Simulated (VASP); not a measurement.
These are LDA (Ceperley-Alder, Perdew-Zunger), VASP's LDA PAW potentials (set 64) (plane waves; VASP 6.6.1) values and carry that method's errors.

VASP input:

### POSCAR
```
BAs
1.0
  3.4561595993   0.0000000000   0.0000000000
  0.0000000000   3.4561595993   0.0000000000
  0.0000000000   0.0000000000   4.6240736687
B As
2 2
Cartesian
  0.0000000000   0.0000000000   0.0000000000
  1.7280797996   1.7280797996   2.3120368344
  1.7280797996   0.0000000000   1.1560184172
  0.0000000000   1.7280797996   3.4680552515
```

File KPOINTS:
```
Regular mesh
0
G
7 7 5
```

### INCAR
```
ALGO = Normal   # blocked Davidson
IBRION = 2   # conjugate gradients
ISMEAR = 0   # Gaussian
EDIFF = 1E-6   # SCF stop (eV)
SYSTEM = BAs
NSW = 30   # most ionic steps
LCHARG = .FALSE.
ENCUT = 620
LREAL = .FALSE.   # projection in real space or not
NELM = 100   # most electronic steps
ISIF = 3   # ions, shape and volume
PREC = Accurate
LATTICE_CONSTRAINTS = .FALSE. .FALSE. .TRUE.
LWAVE = .FALSE.
LMAXMIX = 4   # l cut-off of mixed one-centre charges
SIGMA = 0.05   # width (eV)
EDIFFG = -0.01
LASPH = .TRUE.   # aspherical one-centre terms
```

POTCAR, in this order: B As (LDA.64 set). Program: vasp_std.

Output

OSZICAR:
```
       N       E                     dE             d eps       ncg     rms          rms(c)
DAV:   1     0.517806153885E+02    0.51781E+02   -0.76858E+03   720   0.134E+03
DAV:   2    -0.232284657132E+02   -0.75009E+02   -0.67687E+02   992   0.187E+02
DAV:   3    -0.270828496760E+02   -0.38544E+01   -0.38141E+01   936   0.450E+01
DAV:   4    -0.271353367575E+02   -0.52487E-01   -0.52363E-01   916   0.514E+00
DAV:   5    -0.271362986851E+02   -0.96193E-03   -0.96089E-03   940   0.594E-01    0.695E+00
DAV:   6    -0.259288787578E+02    0.12074E+01   -0.24462E+00   852   0.933E+00    0.335E+00
DAV:   7    -0.257810277122E+02    0.14785E+00   -0.35349E-01  1008   0.371E+00    0.120E+00
DAV:   8    -0.257547928251E+02    0.26235E-01   -0.40134E-02   876   0.137E+00    0.172E-01
DAV:   9    -0.257546778568E+02    0.11497E-03   -0.16569E-03   908   0.317E-01    0.667E-02
DAV:  10    -0.257546965812E+02   -0.18724E-04   -0.39464E-04   892   0.112E-01    0.306E-02
DAV:  11    -0.257546864358E+02    0.10145E-04   -0.60312E-05   924   0.547E-02    0.133E-02
DAV:  12    -0.257546862016E+02    0.23418E-06   -0.30742E-06   844   0.132E-02
   1 F= -.25754686E+02 E0= -.25754686E+02  d E =-.257547E+02
       N       E                     dE             d eps       ncg     rms          rms(c)
DAV:   1    -0.257588755418E+02   -0.41891E-02   -0.87856E-02   820   0.224E+00    0.181E-01
DAV:   2    -0.257580281876E+02    0.84735E-03   -0.28368E-03   884   0.399E-01    0.118E-01
DAV:   3    -0.257576007511E+02    0.42744E-03   -0.11849E-03   836   0.197E-01    0.401E-02
DAV:   4    -0.257575887226E+02    0.12029E-04   -0.41106E-05   912   0.507E-02    0.288E-02
DAV:   5    -0.257575844157E+02    0.43068E-05   -0.15913E-05   900   0.244E-02    0.118E-02
DAV:   6    -0.257575842846E+02    0.13117E-06   -0.13754E-06   516   0.854E-03
   2 F= -.25757584E+02 E0= -.25757584E+02  d E =-.289808E-02
```

File OUTCAR:
```
------------------------ aborting loop because EDIFF is reached ----------------------------------------
  FORCE on cell =-STRESS in cart. coord.  units (eV):
  Direction    XX          YY          ZZ          XY          YZ          ZX
  --------------------------------------------------------------------------------------
  Total       -3.0708465     -3.0708465     -0.0117956      0.0000000     -0.0000000      0.0000000
  in kB      -88.3291410    -88.3291410     -0.3392858      0.0000000     -0.0000000      0.0000000
  external PRESSURE =     -58.9991892 kB  Pullay stress =       0.0000000 kB
  volume of cell :       55.70
      direct lattice vectors                 reciprocal lattice vectors
     3.456159599  0.000000000  0.000000000     0.289338490  0.000000000  0.000000000
     0.000000000  3.456159599  0.000000000     0.000000000  0.289338490  0.000000000
     0.000000000  0.000000000  4.663125542     0.000000000  0.000000000  0.214448440
  FREE ENERGIE OF THE ION-ELECTRON SYSTEM (eV)
  ---------------------------------------------------
  free  energy   TOTEN  =       -25.7575842846 eV

  energy  without entropy=      -25.7575842846  energy(sigma->0) =      -25.75758428

 reached required accuracy - stopping structural energy minimisation
```
(Selected blocks of OUTCAR.)

CONTCAR:
```
BAs
   1.00000000000000
     3.4561595992999998    0.0000000000000000    0.0000000000000000
     0.0000000000000000    3.4561595992999998    0.0000000000000000
     0.0000000000000000    0.0000000000000000    4.6631255422556404
  B               As
     2     2
Direct
     1.0000000000000000    0.0000000000000000    0.0000000000000000
     0.5000000000000000    0.5000000000000000    0.5000000000000000
     0.5000000000000000    1.0000000000000000    0.2500000000000000
     0.0000000000000000    0.5000000000000000    0.7500000000000000
```

The compound is BAs in the zinc blende structure. This cell is a film held at an in-plane strain of +3 % and +3 %. Symmetry was kept, so distortions that lower it aren't found.
